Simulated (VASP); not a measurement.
Level of theory: PBE GGA, VASP's PBE PAW potentials (set 64) (plane waves; VASP 6.6.1).

VASP ran on this input.

### POSCAR
```
Mg32O31
1
    8.4869590160     0.0000000000     0.0000000000
    0.0000000000     8.4869590160    -0.0000000000
   -0.0000000000    -0.0000000000     8.4869590160
Mg O
32 31
Direct
  0.5000000000   0.0000000000   0.0000000000
  0.7500000000   0.2500000000   0.0000000000
  0.7500000000   0.0000000000   0.2500000000
  0.0000000000   0.0000000000   0.0000000000
  0.2500000000   0.2500000000   0.0000000000
  0.5032440000   0.5005790000   0.9959410000
  0.7500000000   0.7500000000   0.0000000000
  0.2500000000   0.0000000000   0.2500000000
  0.5040430000   0.2512530000   0.2494700000
  0.7442790000   0.4957190000   0.2517260000
  0.5000000000   0.0000000000   0.5000000000
  0.7500000000   0.2500000000   0.5000000000
  0.7500000000   0.0000000000   0.7500000000
  0.0000000000   0.5000000000   0.0000000000
  0.2500000000   0.7500000000   0.0000000000
  0.0000000000   0.2500000000   0.2500000000
  0.2507990000   0.5001270000   0.2500800000
  0.4944810000   0.7464180000   0.2471840000
  0.0000000000   0.0000000000   0.5000000000
  0.2500000000   0.2500000000   0.5000000000
  0.5042110000   0.4941880000   0.4955420000
  0.7500000000   0.7500000000   0.5000000000
  0.2500000000   0.0000000000   0.7500000000
  0.5000000000   0.2500000000   0.7500000000
  0.7500000000   0.5000000000   0.7500000000
  0.0000000000   0.7500000000   0.2500000000
  0.0000000000   0.5000000000   0.5000000000
  0.2500000000   0.7500000000   0.5000000000
  0.0000000000   0.2500000000   0.7500000000
  0.2500000000   0.5000000000   0.7500000000
  0.5000000000   0.7500000000   0.7500000000
  0.0000000000   0.7500000000   0.7500000000
  0.7453980000   0.2513160000   0.2475820000
  0.0000000000   0.5000000000   0.2500000000
  0.0000000000   0.2500000000   0.5000000000
  0.2467890000   0.2503550000   0.2522790000
  0.7529740000   0.7502930000   0.2536320000
  0.0000000000   0.0000000000   0.2500000000
  0.4956760000   0.2479830000   0.4960850000
  0.7524040000   0.5058400000   0.5016240000
  0.0000000000   0.7500000000   0.5000000000
  0.7500000000   0.2500000000   0.7500000000
  0.0000000000   0.5000000000   0.7500000000
  0.0000000000   0.2500000000   0.0000000000
  0.2505870000   0.7521840000   0.2514740000
  0.5000000000   0.0000000000   0.2500000000
  0.2508870000   0.4967730000   0.5001430000
  0.4995180000   0.7505200000   0.5009090000
  0.7500000000   0.0000000000   0.5000000000
  0.2500000000   0.2500000000   0.7500000000
  0.5000000000   0.5000000000   0.7500000000
  0.7500000000   0.7500000000   0.7500000000
  0.0000000000   0.0000000000   0.7500000000
  0.5002490000   0.2467740000   0.0005060000
  0.7547770000   0.5002320000   0.0051890000
  0.0000000000   0.7500000000   0.0000000000
  0.2500000000   0.0000000000   0.5000000000
  0.2500000000   0.7500000000   0.7500000000
  0.5000000000   0.0000000000   0.7500000000
  0.2534430000   0.4962120000   0.0054160000
  0.4946360000   0.7475430000   0.9946210000
  0.7500000000   0.0000000000   0.0000000000
  0.2500000000   0.0000000000   0.0000000000
```

**INCAR**
```
! general
SYSTEM   =  Mg32O31
PREC     =  Normal
ENCUT    =  400
LREAL    =  Auto
LASPH    =  T
ISYM     =  0
NELECT   =  252.0

! electronic loop
EDIFF    =  1E-5
NELM     =  100
NELMIN   =  4
ALGO     =  Fast

! smearing
ISMEAR   =  0
SIGMA    =  0.05

! functional
GGA      =  PE

! spin
ISPIN    =  2
MAGMOM   =  63*0.0317
NUPDOWN  =  2

! ions
IBRION   =  2
NSW      =  60
ISIF     =  2
EDIFFG   =  -0.03

! output
LWAVE    =  F
LCHARG   =  F
LORBIT   =  10
```

KPOINTS:
```
Automatic
0
G
 1 1 1
0 0 0
```

POTCAR, in this order: Mg O (PBE.64 set). Program: vasp_gam.

What VASP printed:

### OSZICAR
```
...
RMM:   7    -0.352831309360E+03    0.97997E-04   -0.43925E-04   632   0.460E-02    0.510E-02
RMM:   8    -0.352831305119E+03    0.42400E-05   -0.74953E-04   630   0.542E-02    0.336E-02
RMM:   9    -0.352831279232E+03    0.25888E-04   -0.14292E-04   598   0.257E-02    0.111E-02
RMM:  10    -0.352831294715E+03   -0.15483E-04   -0.68643E-05   537   0.160E-02    0.195E-02
RMM:  11    -0.352831286890E+03    0.78250E-05   -0.22008E-05   412   0.102E-02
   2 F= -.35283129E+03 E0= -.35283129E+03  d E =-.387800E+00  mag=     2.0000
       N       E                     dE             d eps       ncg     rms          rms(c)
DAV:   1    -0.352842276419E+03   -0.10982E-01   -0.26254E+01   720   0.145E+01    0.673E-01
RMM:   2    -0.352883362077E+03   -0.41086E-01   -0.51586E-01   636   0.191E+00    0.318E-01
RMM:   3    -0.352880530763E+03    0.28313E-02   -0.29350E-02   638   0.489E-01    0.223E-01
RMM:   4    -0.352878168873E+03    0.23619E-02   -0.12390E-02   638   0.239E-01    0.729E-02
RMM:   5    -0.352878256551E+03   -0.87678E-04   -0.11134E-03   640   0.792E-02    0.335E-02
RMM:   6    -0.352878264298E+03   -0.77468E-05   -0.35692E-04   635   0.369E-02    0.229E-02
RMM:   7    -0.352878265423E+03   -0.11249E-05   -0.57862E-05   494   0.155E-02
   3 F= -.35287827E+03 E0= -.35287827E+03  d E =-.434779E+00  mag=     2.0000
       N       E                     dE             d eps       ncg     rms          rms(c)
DAV:   1    -0.352911160743E+03   -0.32896E-01   -0.17496E+01   696   0.121E+01    0.598E-01
RMM:   2    -0.352943630146E+03   -0.32469E-01   -0.36413E-01   636   0.161E+00    0.297E-01
RMM:   3    -0.352942773863E+03    0.85628E-03   -0.21022E-02   638   0.402E-01    0.210E-01
RMM:   4    -0.352941343396E+03    0.14305E-02   -0.78928E-03   637   0.200E-01    0.769E-02
RMM:   5    -0.352941490607E+03   -0.14721E-03   -0.92360E-04   639   0.665E-02    0.436E-02
RMM:   6    -0.352941504114E+03   -0.13507E-04   -0.43887E-04   634   0.377E-02    0.234E-02
RMM:   7    -0.352941501435E+03    0.26787E-05   -0.59584E-05   522   0.168E-02
   4 F= -.35294150E+03 E0= -.35294150E+03  d E =-.632360E-01  mag=     2.0000
       N       E                     dE             d eps       ncg     rms          rms(c)
DAV:   1    -0.352941217353E+03    0.28676E-03   -0.75216E+00   704   0.784E+00    0.384E-01
RMM:   2    -0.352954478056E+03   -0.13261E-01   -0.15236E-01   636   0.104E+00    0.184E-01
RMM:   3    -0.352954099500E+03    0.37856E-03   -0.83772E-03   638   0.257E-01    0.130E-01
RMM:   4    -0.352953539211E+03    0.56029E-03   -0.31296E-03   638   0.129E-01    0.460E-02
RMM:   5    -0.352953567389E+03   -0.28177E-04   -0.30154E-04   630   0.404E-02    0.245E-02
RMM:   6    -0.352953571053E+03   -0.36639E-05   -0.19381E-04   611   0.263E-02    0.150E-02
RMM:   7    -0.352953569603E+03    0.14500E-05   -0.23742E-05   410   0.108E-02
   5 F= -.35295357E+03 E0= -.35295357E+03  d E =-.753042E-01  mag=     2.0000
       N       E                     dE             d eps       ncg     rms          rms(c)
DAV:   1    -0.352963392939E+03   -0.98219E-02   -0.46679E+00   688   0.633E+00    0.315E-01
RMM:   2    -0.352971864815E+03   -0.84719E-02   -0.92582E-02   636   0.837E-01    0.151E-01
RMM:   3    -0.352971661551E+03    0.20326E-03   -0.53475E-03   638   0.208E-01    0.107E-01
RMM:   4    -0.352971331280E+03    0.33027E-03   -0.18939E-03   637   0.101E-01    0.356E-02
RMM:   5    -0.352971360195E+03   -0.28915E-04   -0.21405E-04   627   0.333E-02    0.173E-02
RMM:   6    -0.352971367488E+03   -0.72932E-05   -0.91485E-05   564   0.179E-02
   6 F= -.35297137E+03 E0= -.35297137E+03  d E =-.177979E-01  mag=     2.0000
       N       E                     dE             d eps       ncg     rms          rms(c)
DAV:   1    -0.352971662711E+03   -0.30252E-03   -0.16776E+00   712   0.379E+00    0.183E-01
RMM:   2    -0.352974613849E+03   -0.29511E-02   -0.32788E-02   636   0.500E-01    0.863E-02
RMM:   3    -0.352974552220E+03    0.61629E-04   -0.18584E-03   638   0.124E-01    0.619E-02
RMM:   4    -0.352974442807E+03    0.10941E-03   -0.64392E-04   637   0.594E-02    0.204E-02
RMM:   5    -0.352974450528E+03   -0.77214E-05   -0.70758E-05   537   0.192E-02
   7 F= -.35297445E+03 E0= -.35297445E+03  d E =-.208809E-01  mag=     2.0000
       N       E                     dE             d eps       ncg     rms          rms(c)
DAV:   1    -0.352977815215E+03   -0.33724E-02   -0.28063E+00   680   0.485E+00    0.248E-01
RMM:   2    -0.352982904078E+03   -0.50889E-02   -0.54409E-02   636   0.632E-01    0.114E-01
RMM:   3    -0.352982822037E+03    0.82041E-04   -0.31474E-03   637   0.158E-01    0.789E-02
RMM:   4    -0.352982657861E+03    0.16418E-03   -0.98314E-04   637   0.732E-02    0.287E-02
RMM:   5    -0.352982675363E+03   -0.17502E-04   -0.13140E-04   601   0.249E-02    0.134E-02
RMM:   6    -0.352982679318E+03   -0.39556E-05   -0.51013E-05   489   0.139E-02
   8 F= -.35298268E+03 E0= -.35298268E+03  d E =-.822879E-02  mag=     2.0000
       N       E                     dE             d eps       ncg     rms          rms(c)
DAV:   1    -0.352982342559E+03    0.33280E-03   -0.10158E+00   680   0.292E+00    0.146E-01
RMM:   2    -0.352984170881E+03   -0.18283E-02   -0.19702E-02   636   0.380E-01    0.668E-02
RMM:   3    -0.352984145607E+03    0.25273E-04   -0.11208E-03   637   0.947E-02    0.467E-02
RMM:   4    -0.352984088197E+03    0.57411E-04   -0.35111E-04   638   0.440E-02    0.171E-02
RMM:   5    -0.352984093355E+03   -0.51581E-05   -0.41555E-05   455   0.146E-02
   9 F= -.35298409E+03 E0= -.35298409E+03  d E =-.964283E-02  mag=     2.0000
       N       E                     dE             d eps       ncg     rms          rms(c)
DAV:   1    -0.352984917091E+03   -0.82889E-03   -0.18520E+00   674   0.392E+00    0.200E-01
RMM:   2    -0.352988285992E+03   -0.33689E-02   -0.35965E-02   636   0.511E-01    0.901E-02
RMM:   3    -0.352988220806E+03    0.65187E-04   -0.20172E-03   637   0.127E-01    0.612E-02
RMM:   4    -0.352988114993E+03    0.10581E-03   -0.60730E-04   636   0.574E-02    0.218E-02
RMM:   5    -0.352988124615E+03   -0.96221E-05   -0.74861E-05   526   0.195E-02
  10 F= -.35298812E+03 E0= -.35298812E+03  d E =-.403126E-02  mag=     2.0000
       N       E                     dE             d eps       ncg     rms          rms(c)
DAV:   1    -0.352987399478E+03    0.71551E-03   -0.82550E-01   688   0.262E+00    0.132E-01
RMM:   2    -0.352988914277E+03   -0.15148E-02   -0.16160E-02   636   0.344E-01    0.609E-02
RMM:   3    -0.352988886527E+03    0.27750E-04   -0.90413E-04   637   0.852E-02    0.416E-02
RMM:   4    -0.352988840280E+03    0.46247E-04   -0.28018E-04   634   0.392E-02    0.145E-02
RMM:   5    -0.352988843658E+03   -0.33782E-05   -0.33487E-05   433   0.131E-02
  11 F= -.35298884E+03 E0= -.35298884E+03  d E =-.475030E-02  mag=     2.0000
       N       E                     dE             d eps       ncg     rms          rms(c)
DAV:   1    -0.352988875288E+03   -0.35008E-04   -0.12548E+00   658   0.321E+00    0.171E-01
RMM:   2    -0.352991180231E+03   -0.23049E-02   -0.25266E-02   636   0.426E-01    0.764E-02
RMM:   3    -0.352991135853E+03    0.44378E-04   -0.14268E-03   637   0.106E-01    0.526E-02
RMM:   4    -0.352991059751E+03    0.76102E-04   -0.44327E-04   636   0.505E-02    0.187E-02
RMM:   5    -0.352991065894E+03   -0.61438E-05   -0.52832E-05   473   0.163E-02
  12 F= -.35299107E+03 E0= -.35299107E+03  d E =-.222224E-02  mag=     2.0000
       N       E                     dE             d eps       ncg     rms          rms(c)
DAV:   1    -0.352991050475E+03    0.92759E-05   -0.28518E-02   752   0.485E-01    0.259E-02
RMM:   2    -0.352991108175E+03   -0.57700E-04   -0.61041E-04   636   0.662E-02    0.132E-02
RMM:   3    -0.352991107368E+03    0.80700E-06   -0.35706E-05   464   0.166E-02    0.908E-03
RMM:   4    -0.352991105681E+03    0.16866E-05   -0.11853E-05   386   0.832E-03
  13 F= -.35299111E+03 E0= -.35299111E+03  d E =-.226202E-02  mag=     2.0000
```

File OUTCAR:
```
------------------------ aborting loop because EDIFF is reached ----------------------------------------
  FORCE on cell =-STRESS in cart. coord.  units (eV):
  Direction    XX          YY          ZZ          XY          YZ          ZX
  --------------------------------------------------------------------------------------
  Total       15.0346053     15.2577051     15.2608073     -2.0387988     -2.1918286      2.0611543
  in kB       39.4045434     39.9892708     39.9974014     -5.3435347     -5.7446141      5.4021269
  external PRESSURE =      39.7970719 kB  Pullay stress =       0.0000000 kB
  volume of cell :      611.30
      direct lattice vectors                 reciprocal lattice vectors
     8.486959016  0.000000000  0.000000000     0.117827834  0.000000000  0.000000000
     0.000000000  8.486959016  0.000000000     0.000000000  0.117827834  0.000000000
     0.000000000  0.000000000  8.486959016     0.000000000  0.000000000  0.117827834
  FREE ENERGIE OF THE ION-ELECTRON SYSTEM (eV)
  ---------------------------------------------------
  free  energy   TOTEN  =      -352.9911056815 eV

  energy  without entropy=     -352.9911056815  energy(sigma->0) =     -352.99110568

 total charge

# of ion       s       p       d       tot
------------------------------------------
    1        0.156   0.179   0.078   0.413
    2        0.155   0.176   0.077   0.407
    3        0.156   0.179   0.078   0.413
    4        0.156   0.175   0.076   0.407
    5        0.155   0.176   0.077   0.407
    6        0.168   0.170   0.063   0.401
    7        0.155   0.176   0.077   0.407
    8        0.156   0.178   0.078   0.413
    9        0.168   0.170   0.063   0.401
   10        0.167   0.169   0.063   0.399
   11        0.156   0.179   0.078   0.413
   12        0.155   0.169   0.072   0.396
   13        0.156   0.175   0.076   0.407
   14        0.156   0.179   0.078   0.413
   15        0.155   0.169   0.072   0.395
   16        0.156   0.178   0.078   0.413
   17        0.167   0.169   0.062   0.399
   18        0.168   0.170   0.063   0.401
   19        0.156   0.175   0.076   0.407
   20        0.155   0.176   0.077   0.407
   21        0.168   0.170   0.063   0.401
   22        0.155   0.176   0.077   0.407
   23        0.156   0.175   0.076   0.407
   24        0.156   0.179   0.078   0.413
   25        0.156   0.179   0.078   0.413
   26        0.156   0.178   0.078   0.413
   27        0.156   0.178   0.078   0.413
   28        0.155   0.176   0.077   0.407
   29        0.156   0.175   0.076   0.407
   30        0.156   0.179   0.078   0.413
   31        0.156   0.179   0.078   0.413
   32        0.156   0.175   0.076   0.407
   33        1.582   3.562   0.000   5.144
   34        1.576   3.558   0.000   5.134
   35        1.576   3.562   0.000   5.138
   36        1.576   3.555   0.000   5.130
   37        1.576   3.554   0.000   5.130
   38        1.575   3.566   0.000   5.142
   39        1.582   3.563   0.000   5.144
   40        1.582   3.562   0.000   5.144
   41        1.575   3.566   0.000   5.142
   42        1.576   3.562   0.000   5.138
   43        1.575   3.566   0.000   5.142
   44        1.575   3.566   0.000   5.142
   45        1.582   3.562   0.000   5.144
   46        1.576   3.559   0.000   5.135
   47        1.576   3.555   0.000   5.130
   48        1.576   3.554   0.000   5.130
   49        1.576   3.562   0.000   5.138
   50        1.575   3.566   0.000   5.142
   51        1.576   3.559   0.000   5.135
   52        1.575   3.566   0.000   5.142
   53        1.577   3.562   0.000   5.139
   54        1.576   3.554   0.000   5.130
   55        1.576   3.555   0.000   5.130
   56        1.576   3.562   0.000   5.138
   57        1.575   3.566   0.000   5.141
   58        1.576   3.562   0.000   5.138
   59        1.575   3.567   0.000   5.142
   60        1.582   3.562   0.000   5.144
   61        1.582   3.563   0.000   5.144
   62        1.575   3.566   0.000   5.141
   63        1.576   3.562   0.000   5.138
--------------------------------------------------
tot         53.936 116.013   2.375 172.324

 magnetization (x)

# of ion       s       p       d       tot
------------------------------------------
    1        0.006   0.000   0.000   0.007
    2        0.008   0.000   0.000   0.009
    3        0.006   0.000   0.000   0.007
    4        0.009   0.000   0.000   0.009
    5        0.008   0.000   0.000   0.009
    6        0.017   0.015   0.004   0.035
    7        0.008   0.000   0.000   0.009
    8        0.006   0.000   0.000   0.007
    9        0.016   0.015   0.004   0.035
   10        0.015   0.015   0.004   0.034
   11        0.006   0.000   0.000   0.007
   12        0.012   0.001   0.000   0.014
   13        0.009   0.000   0.000   0.009
   14        0.006   0.000   0.000   0.007
   15        0.012   0.001   0.000   0.014
   16        0.006   0.000   0.000   0.007
   17        0.015   0.015   0.004   0.034
   18        0.016   0.015   0.004   0.035
...
```
(Selected blocks of OUTCAR.)

CONTCAR:
```
Mg32O31
   1.00000000000000
     8.4869590160000001    0.0000000000000000    0.0000000000000000
     0.0000000000000000    8.4869590160000001    0.0000000000000000
     0.0000000000000000    0.0000000000000000    8.4869590160000001
  Mg              O
    32    31
Direct
     0.5002098471393367    0.0015951267414552    0.9995926505608075
     0.7503290773976157    0.2497664453634786    0.0013923674611932
     0.7504308751547641    0.9984227859681901    0.2498876336416744
     0.0000560386754499    0.0001000341825513    0.0001703468297667
     0.2495583116357946    0.2511185868347289    0.9999335484681107
     0.4960946115990149    0.5039637544036351    0.0016754714326576
     0.7489619575805151    0.7504881195175951    0.9992784083609717
     0.2495670041466359    0.0012885186281348    0.2500914648474918
     0.5036523294175907    0.2514438871046349    0.2542270284629820
     0.7467974400567849    0.4956869686782273    0.2539079209338260
     0.4998365645846783    0.9980496977423635    0.5005931400606632
     0.7490919224994312    0.2502320775393814    0.4994629336352254
     0.7501378497045808    0.9997878618130555    0.7497718534758788
     0.9982610597953450    0.4999424396555747    0.0000117420895824
     0.2509796362490218    0.7491604366362479    0.0006281569002690
     0.0014589645866039    0.2498689581034129    0.2502063309231129
     0.2532261648026120    0.5038005634889038    0.2459982101019827
     0.4963412880733885    0.7481359832356854    0.2457765151254397
     0.9999092258322874    0.9993701315927286    0.4997155308139912
     0.2510897311340720    0.2490902266421142    0.5006738273051373
     0.5038835519424497    0.4956165267731973    0.4983275514589692
     0.7503670665610849    0.7483882922858409    0.4999333716268097
     0.2499011504653014    0.9996202201932736    0.7500566481572751
     0.4996971109736867    0.2493366629363562    0.7516482732247752
     0.7503109762174355    0.4998852920274661    0.7515018825862750
     0.9985144704597722    0.7495505571816958    0.2497124464618658
     0.0016345372762278    0.4994798831325792    0.4997990062574655
     0.2495913543590405    0.7497411109204695    0.4985803950634762
     0.9999249958114526    0.2498716761858809    0.7502796510131804
     0.2494442402446949    0.4996063642306952    0.7484826222497065
     0.5002200173987661    0.7502347748316540    0.7484186948893632
     0.0000115381588724    0.7494996492990424    0.7496367815286586
     0.7585985046883933    0.2412105037545843    0.2480406250240698
     0.0000052122936577    0.4997035809299621    0.2500020441558466
     0.0012746377184478    0.2492322054811969    0.5004530524394443
     0.2506860357468594    0.2502159536753032    0.2502433020183524
     0.7493255745260736    0.7492407104491712    0.2497410023126133
     0.9998850164119674    0.9997684481064881    0.2499296647496874
     0.4975354714418218    0.2406106277269726    0.5092772755999799
     0.7584642756742641    0.5017511763051973    0.5087024323784033
     0.0000476020013520    0.7499111556887124    0.5002081635304124
     0.7502923846811699    0.2495400476181524    0.7515303379369755
     0.9998508050296209    0.4996617785772848    0.7500096752680322
     0.9999082838037533    0.2494900165092766    0.9997726784163359
     0.2413711790447728    0.7583948247694750    0.2520676632477312
     0.5000649709951789    0.9997921677161208    0.2500594259219756
     0.2506591949824930    0.4994964727449970    0.4994397229236868
     0.4999722311353477    0.7491530462608442    0.4994060250316431
     0.7503565270146942    0.9982587322056604    0.5002113860169430
     0.2491506772166726    0.2490115727732357    0.7501684075974012
     0.4999685686256006    0.4997613637883055    0.7500941430897070
     0.7507426910135446    0.7504095362847318    0.7497380586744555
     0.9999573454557831    0.9997119258532574    0.7499529293669379
     0.4999028404538076    0.2504192125155305    0.0007466707400135
     0.7492465811022463    0.4999349173348131    0.0006604397359596
     0.9986201086843473    0.7502296182313133    0.9994238513097820
     0.2492310455402055    0.9994678451562402    0.5006399847726886
     0.2495665562592125    0.7499680598096572    0.7484455842658331
     0.5000817171394365    0.9997455006910027    0.7499873916135649
     0.2411984589008989    0.4976067252632860    0.9911712375768407
     0.5026054736994341    0.7591108121555177    0.9908387161569552
     0.7507478645746615    0.0001274949340956    0.9993159556297146
     0.2495862542099748    0.0012293528193593    0.9997527465494374
```

At this cut-off the stress carries a Pulay error, which pulls relaxed volumes low. The cell is charged, with a uniform compensating background. The supercell is sampled at Γ alone, which is coarse: total energies, pressure and levels can be off, energies of defects by several tenths of an eV.

The cell is a supercell with a defect, built from MgO (rock salt): vac_O, charge -2. NUPDOWN = 2 holds it in a triplet, which isn't the ground state here: the highest filled spin-up level (8.70 eV) lies above the lowest empty spin-down level (7.98 eV). The energy and the relaxed structure belong to this forced spin state. The vacancy's own level is already full in the neutral cell, so the two added electrons go into conduction-band-like states that spread over the supercell (every ion listed carries a small moment). This isn't a charge state well bound at the vacancy, and its energy depends on the size of the cell.
